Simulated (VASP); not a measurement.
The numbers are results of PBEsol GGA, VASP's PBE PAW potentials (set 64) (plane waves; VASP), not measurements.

VASP input:

**KPOINTS**
```
Automatic mesh
0
Gamma
9 9 9
0 0 0
```

POSCAR:
```
Cu3Au
1.0
  3.6016401326   0.0000000000   0.0000000000
  0.0000000000   3.6016401326   0.0000000000
  0.0000000000   0.0000000000   3.6016401326
Cu Au
3 1
Direct
  0.0000000000   0.5000000000   0.5000000000
  0.5000000000   0.0000000000   0.5000000000
  0.5000000000   0.5000000000   0.0000000000
  0.0000000000   0.0000000000   0.0000000000
```

### INCAR
```
PREC=Accurate
EDIFFG=-0.02   ! ionic stop
SYSTEM=Cu3Au
LREAL=.FALSE.
ENCUT=500   ! plane-wave cut-off (eV)
LWAVE=.FALSE.
ALGO=Normal   ! blocked Davidson
LCHARG=.FALSE.
GGA=PS
LMAXMIX=6
EDIFF=1E-6   ! SCF stop (eV)
NSW=40   ! most ionic steps
NELM=100   ! most electronic steps
LASPH=.TRUE.
IBRION=2   ! conjugate gradients
ISMEAR=1   ! Methfessel-Paxton
SIGMA=0.1   ! width (eV)
PSTRESS=200   ! kbar
ISIF=3   ! ions, shape and volume
```

POTCAR, in this order: Cu Au (PBE.64 set). Program: vasp_std.

The resulting files:

### OSZICAR
```
       N       E                     dE             d eps       ncg     rms          rms(c)
DAV:   1     0.344194507078E+03    0.34419E+03   -0.20361E+04  1956   0.275E+03
DAV:   2     0.975679090739E+01   -0.33444E+03   -0.32551E+03  1824   0.441E+02
DAV:   3    -0.193109504938E+02   -0.29068E+02   -0.27945E+02  2142   0.174E+02
DAV:   4    -0.200934524413E+02   -0.78250E+00   -0.77704E+00  2650   0.318E+01
DAV:   5    -0.201025539225E+02   -0.91015E-02   -0.90995E-02  2700   0.272E+00    0.196E+01
DAV:   6    -0.179396872762E+02    0.21629E+01   -0.29175E+01  2004   0.127E+02    0.757E+00
DAV:   7    -0.168676424551E+02    0.10720E+01   -0.77791E+00  2244   0.917E+01    0.636E+00
DAV:   8    -0.168261437708E+02    0.41499E-01   -0.52566E-01  2698   0.106E+01    0.386E+00
DAV:   9    -0.168191023526E+02    0.70414E-02   -0.36220E-01  2814   0.149E+01    0.212E+00
DAV:  10    -0.167893497157E+02    0.29753E-01   -0.14870E-01  2916   0.104E+01    0.151E-01
DAV:  11    -0.167903014439E+02   -0.95173E-03   -0.12170E-02  2284   0.114E+00    0.217E-01
DAV:  12    -0.167901302615E+02    0.17118E-03   -0.49366E-04  2772   0.317E-01    0.496E-02
DAV:  13    -0.167901175904E+02    0.12671E-04   -0.12882E-04  2670   0.117E-01    0.138E-02
DAV:  14    -0.167901172352E+02    0.35519E-06   -0.61921E-06  1618   0.311E-02
   1 F= -.10958079E+02 E0= -.10958320E+02  d E =-.109581E+02
       N       E                     dE             d eps       ncg     rms          rms(c)
DAV:   1    -0.168247990385E+02   -0.34681E-01   -0.20157E-01  2010   0.859E+00    0.875E-01
DAV:   2    -0.168163595706E+02    0.84395E-02   -0.88722E-02  1940   0.746E+00    0.340E-01
DAV:   3    -0.168132382334E+02    0.31213E-02   -0.19030E-02  2058   0.411E+00    0.181E-01
DAV:   4    -0.168130083500E+02    0.22988E-03   -0.90687E-04  2778   0.515E-01    0.132E-01
DAV:   5    -0.168128930017E+02    0.11535E-03   -0.29726E-04  2880   0.420E-01    0.291E-02
DAV:   6    -0.168128765759E+02    0.16426E-04   -0.42784E-05  2494   0.803E-02    0.173E-02
DAV:   7    -0.168128749584E+02    0.16175E-05   -0.15158E-05  2724   0.728E-02    0.263E-03
DAV:   8    -0.168128751732E+02   -0.21479E-06   -0.14868E-06  1158   0.177E-02
   2 F= -.10957764E+02 E0= -.10958044E+02  d E =0.314928E-03
       N       E                     dE             d eps       ncg     rms          rms(c)
DAV:   1    -0.168027414463E+02    0.10134E-01   -0.10666E-01  1994   0.623E+00    0.644E-01
DAV:   2    -0.167983117806E+02    0.44297E-02   -0.48208E-02  1938   0.549E+00    0.254E-01
DAV:   3    -0.167965660190E+02    0.17458E-02   -0.10449E-02  2040   0.308E+00    0.130E-01
DAV:   4    -0.167964550767E+02    0.11094E-03   -0.51555E-04  2754   0.366E-01    0.972E-02
DAV:   5    -0.167963957091E+02    0.59368E-04   -0.15177E-04  2868   0.300E-01    0.214E-02
DAV:   6    -0.167963869705E+02    0.87386E-05   -0.21284E-05  2292   0.512E-02    0.132E-02
DAV:   7    -0.167963853960E+02    0.15745E-05   -0.80742E-06  2406   0.569E-02    0.171E-03
DAV:   8    -0.167963851620E+02    0.23400E-06   -0.84300E-07  1002   0.142E-02
   3 F= -.10958114E+02 E0= -.10958366E+02  d E =-.351218E-04
```

**OUTCAR**
```
------------------------ aborting loop because EDIFF is reached ----------------------------------------
  FORCE on cell =-STRESS in cart. coord.  units (eV):
  Direction    XX          YY          ZZ          XY          YZ          ZX
  --------------------------------------------------------------------------------------
  Total        5.8557985      5.8557985      5.8557985      0.0000000      0.0000000     -0.0000000
  in kB      200.6004322    200.6004322    200.6004322      0.0000000      0.0000000     -0.0000000
  external PRESSURE =       0.6004322 kB  Pullay stress =     200.0000000 kB
  volume of cell :       46.77
      direct lattice vectors                 reciprocal lattice vectors
     3.602922722  0.000000000 -0.000000000     0.277552442  0.000000000  0.000000000
    -0.000000000  3.602922722  0.000000000    -0.000000000  0.277552442  0.000000000
    -0.000000000 -0.000000000  3.602922722     0.000000000  0.000000000  0.277552442
  FREE ENERGIE OF THE ION-ELECTRON SYSTEM (eV)
  ---------------------------------------------------
  free  energy   TOTEN  =       -16.7963851620 eV

  energy  without entropy=      -16.7971413731  energy(sigma->0) =      -16.79663723
  enthalpy is  TOTEN    =       -10.9581141005 eV   P V=        5.8382710616

 reached required accuracy - stopping structural energy minimisation
```
(Selected blocks of OUTCAR.)

CONTCAR:
```
Cu3Au
   1.00000000000000
     3.6029227218178503    0.0000000000000000   -0.0000000000000000
    -0.0000000000000000    3.6029227218178503    0.0000000000000000
    -0.0000000000000000   -0.0000000000000000    3.6029227218178503
  Cu              Au
     3     1
Direct
     0.0000000000000000    0.5000000000000000    0.5000000000000000
     0.5000000000000000    0.0000000000000000    0.5000000000000000
     0.5000000000000000    0.5000000000000000    0.0000000000000000
     0.0000000000000000    0.0000000000000000    0.0000000000000000
```

The compound is Cu3Au in the L1_2 structure. This run relaxes it under an external pressure of 20 GPa. Symmetry was kept, so distortions that lower it aren't found.
